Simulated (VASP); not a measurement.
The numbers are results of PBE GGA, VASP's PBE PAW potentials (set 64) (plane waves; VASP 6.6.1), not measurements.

The input files of a VASP run:

### INCAR
```
# general
SYSTEM  = GaSe
PREC    = Accurate
ENCUT   = 300   # plane-wave cut-off (eV)
LREAL   = .False.
LASPH   = .True.

# electronic loop
EDIFF   = 1E-6   # SCF stop (eV)
NELM    = 100   # most electronic steps
ALGO    = Normal
LMAXMIX = 4   # l cut-off of mixed one-centre charges

# smearing
ISMEAR  = 0   # Gaussian
SIGMA   = 0.01   # width (eV)

# functional
GGA     = PE   # PBE

# ions
ISIF    = 2   # forces and stress, cell fixed

# output
LWAVE   = .False.
LCHARG  = .False.
```

File KPOINTS:
```
Automatic mesh
0
Gamma
6 6 1
0 0 0
```

### POSCAR
```
GaSe
1.0
  3.8295360000   0.0000000000   0.0000000000
 -1.9147680000   3.3164750000   0.0000000000
  0.0000000000   0.0000000000  16.7751470000
Ga Se
4 4
Direct
  0.3333330000   0.6666670000   0.1761400000
  0.6666670000   0.3333330000   0.8238600000
  0.6666670000   0.3333330000   0.6761400000
  0.3333330000   0.6666670000   0.3238600000
  0.3333330000   0.6666670000   0.6061300000
  0.6666670000   0.3333330000   0.3938700000
  0.6666670000   0.3333330000   0.1061300000
  0.3333330000   0.6666670000   0.8938700000
```

POTCAR, in this order: Ga_d Se (PBE.64 set). Program: vasp_std.

What VASP printed:

**OUTCAR**
```
 ion  position               nearest neighbor table
   1  0.333  0.667  0.176-   4 2.48   7 2.50   7 2.50   7 2.50
   2  0.667  0.333  0.824-   3 2.48   8 2.50   8 2.50   8 2.50
   3  0.667  0.333  0.676-   2 2.48   5 2.50   5 2.50   5 2.50
   4  0.333  0.667  0.324-   1 2.48   6 2.50   6 2.50   6 2.50
   5  0.333  0.667  0.606-   3 2.50   3 2.50   3 2.50
   6  0.667  0.333  0.394-   4 2.50   4 2.50   4 2.50
   7  0.667  0.333  0.106-   1 2.50   1 2.50   1 2.50
   8  0.333  0.667  0.894-   2 2.50   2 2.50   2 2.50
  LATTYP: Found a hexagonal cell.
 ALAT       =     3.8295360000
 C/A-ratio  =     4.3804646307
 Subroutine PRICEL returns:
 Original cell was already a primitive cell.
 Subroutine GETGRP returns: Found 24 space group operations
The static configuration has the point symmetry D_3d.
 The point group associated with its full space group is D_6h.
The dynamic configuration has the point symmetry D_3d.
 Subroutine INISYM returns: Found 24 space group operations
 Subroutine IBZKPT returns following result:
 Found      7 irreducible k-points:

 Following reciprocal coordinates:
            Coordinates               Weight
  0.000000  0.000000  0.000000      1.000000
  0.166667  0.000000  0.000000      6.000000
  0.333333 -0.000000  0.000000      6.000000
  0.500000  0.000000  0.000000      3.000000
  0.166667  0.166667  0.000000      6.000000
  0.333333  0.166667  0.000000     12.000000
  0.333333  0.333333  0.000000      2.000000
   k-points           NKPTS =      7   k-points in BZ     NKDIM =      7   number of bands    NBANDS=     45
   number of dos      NEDOS =    301   number of ions     NIONS =      8
   total plane-waves  NPLWV =  55296
   dimension x,y,z NGX =    24 NGY =   24 NGZ =   96
   dimension x,y,z NGXF=    48 NGYF=   48 NGZF=  192
   ions per type =               4   4
   PREC   = accura    normal or accurate (medium, high low for compatibility)
   ISTART =      0    job   : 0-new  1-cont  2-samecut
   ICHARG =      2    charge: 1-file 2-atom 10-const
...
```

OSZICAR:
```
       N       E                     dE             d eps       ncg     rms          rms(c)
DAV:   1     0.583229033798E+03    0.58323E+03   -0.26000E+04   659   0.166E+03
DAV:   2     0.602977556696E+02   -0.52293E+03   -0.50954E+03   699   0.438E+02
DAV:   3    -0.252610050620E+02   -0.85559E+02   -0.82299E+02   775   0.146E+02
DAV:   4    -0.306845963600E+02   -0.54236E+01   -0.53820E+01   799   0.382E+01
DAV:   5    -0.308187851595E+02   -0.13419E+00   -0.13390E+00   783   0.558E+00    0.706E+00
DAV:   6    -0.303586967313E+02    0.46009E+00   -0.91284E-01   869   0.129E+01    0.435E+00
DAV:   7    -0.303048673610E+02    0.53829E-01   -0.65743E-01   698   0.366E+00    0.848E-01
DAV:   8    -0.303077406030E+02   -0.28732E-02   -0.86676E-02   727   0.278E+00    0.391E-01
DAV:   9    -0.303096666241E+02   -0.19260E-02   -0.13954E-02   754   0.993E-01    0.155E-01
DAV:  10    -0.303096590545E+02    0.75696E-05   -0.19411E-03   780   0.295E-01    0.668E-02
DAV:  11    -0.303099072248E+02   -0.24817E-03   -0.63852E-04   749   0.111E-01    0.208E-02
DAV:  12    -0.303099394341E+02   -0.32209E-04   -0.99513E-05   756   0.788E-02    0.242E-02
DAV:  13    -0.303099485205E+02   -0.90865E-05   -0.29808E-05   717   0.385E-02    0.614E-03
DAV:  14    -0.303099469822E+02    0.15383E-05   -0.93943E-06   775   0.247E-02    0.230E-03
DAV:  15    -0.303099472086E+02   -0.22634E-06   -0.11217E-06   463   0.604E-03
   1 F= -.30309947E+02 E0= -.30309947E+02  d E =-.198159E-28
```

OUTCAR:
```
------------------------ aborting loop because EDIFF is reached ----------------------------------------
  FORCE on cell =-STRESS in cart. coord.  units (eV):
  Direction    XX          YY          ZZ          XY          YZ          ZX
  --------------------------------------------------------------------------------------
  Total       -0.4257705     -0.4257704     -0.0875572      0.0000000      0.0000000      0.0000000
  in kB       -3.2018204     -3.2018195     -0.6584355      0.0000000      0.0000000      0.0000000
  external PRESSURE =      -2.3540251 kB  Pullay stress =       0.0000000 kB
  volume of cell :      213.05
      direct lattice vectors                 reciprocal lattice vectors
     3.829536000  0.000000000  0.000000000     0.261128241  0.150762481  0.000000000
    -1.914768000  3.316475000  0.000000000     0.000000000  0.301524962  0.000000000
     0.000000000  0.000000000 16.775147000     0.000000000  0.000000000  0.059611996
  FREE ENERGIE OF THE ION-ELECTRON SYSTEM (eV)
  ---------------------------------------------------
  free  energy   TOTEN  =       -30.3099472086 eV

  energy  without entropy=      -30.3099472086  energy(sigma->0) =      -30.30994721
```
(Selected blocks of OUTCAR.)

At this cut-off the stress carries a Pulay error, which pulls relaxed volumes low.

The structure comes from a computed database's GaSe entry, a phase known from measurement. The cell was not relaxed at this level.
